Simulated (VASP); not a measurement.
Input:

```xyz
2
Lattice="0.0000 2.5505 2.4524 2.5505 0.0000 2.4524 2.5505 2.5505 0.0000" Properties=species:S:1:pos:R:3 pbc="T T T"
Y      0.0000     0.0000     0.0000
N      2.5505     2.5505     2.4524
```

All values below come from PBE GGA, VASP's PBE PAW potentials (set 64) (plane waves; VASP 6.6.1). Numerical set-up: 600 eV cut-off, 8×8×8 Γ-centred mesh, Gaussian smearing of 0.050 eV, potentials Y_sv N.

What does the run give for the energy per atom (σ→0), pressure?

```json
{
  "energy per atom (σ→0)": "-9.064 eV/atom",
  "pressure": "-10.24 GPa"
}
```

Only differences to runs with the same potentials and settings are physical.

The compound is YN in the rock salt structure. This cell was strained or had an atom moved on purpose.
